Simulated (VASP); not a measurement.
A 71-atom supercell of AlN (wurtzite) holds C on the N site with a neighbouring Al vacancy in charge state +1. Its atoms are relaxed twice in PBE, for total moments of 1 and 3 μB, and the energies are then computed at these fixed geometries with the moment held. Level of theory of the energies: HSE06 screened hybrid, VASP's PBE PAW potentials (set 64) (plane waves; VASP). Settings: PREC = Normal, LREAL = Auto, ISYM = 0, NELECT = 283.0, EDIFF = 1E-5, 400 eV cut-off, 1×1×1 Γ-centred mesh, Gaussian smearing of 0.050 eV, potentials Al N C.

The cell is charged, with a uniform compensating background. The supercell is sampled at Γ alone, which is coarse: total energies, pressure and levels can be off, energies of defects by several tenths of an eV.

Problem. Which spin state lies lower, and by how much?

Solution. The state with 1 μB lies lower, by 0.20 eV.

The cell is a supercell with a defect, built from AlN (wurtzite). The cell's shape comes from a PBE relaxation.
